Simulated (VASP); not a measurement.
A convergence study with VASP on SiC (wurtzite): one setting is varied, all else stays as given below, so the limit is that of these other settings. ε∞ is the independent-particle value.

```
CSi
1.0
    1.54000    -2.66736     0.00000
    1.54000     2.66736     0.00000
    0.00000     0.00000     5.05000
Si C
2 2
Direct
  0.66667   0.33333   0.50000
  0.33333   0.66667   0.00000
  0.66667   0.33333   0.87500
  0.33333   0.66667   0.37500
```

These are PBEsol GGA, VASP's PBE PAW potentials (set 64) (plane waves; VASP) values and carry that method's errors. The tightest run used: 700 eV cut-off, 7×7×4 Γ-centred mesh, Gaussian smearing of 0.050 eV, potentials Si C.

### Question
The settings run are NBANDS = 9; NBANDS = 10; NBANDS = 12; NBANDS = 16; NBANDS = 24; NBANDS = 40; NBANDS = 72; NBANDS = 136. From which on does the mean ε∞ stay within 0.1  of the tightest run?

### Answer
From NBANDS = 24 on: it is off by 0.04 there and by no more than 0.1 in any finer run, while NBANDS = 16 is off by 0.21.
```csv
setting,mean ε∞,bands,difference judged ()
NBANDS = 9,3.61,9,3.98
NBANDS = 10,5.13,10,2.46
NBANDS = 12,6.65,12,0.94
NBANDS = 16,7.38,16,0.21
NBANDS = 24,7.55,24,0.04
NBANDS = 40,7.58,40,0.01
NBANDS = 72,7.59,72,0.00
NBANDS = 136,7.59,136,0.00
```

The compound is SiC in the wurtzite structure, the rare 2H polytype. The cell was not relaxed at this level.
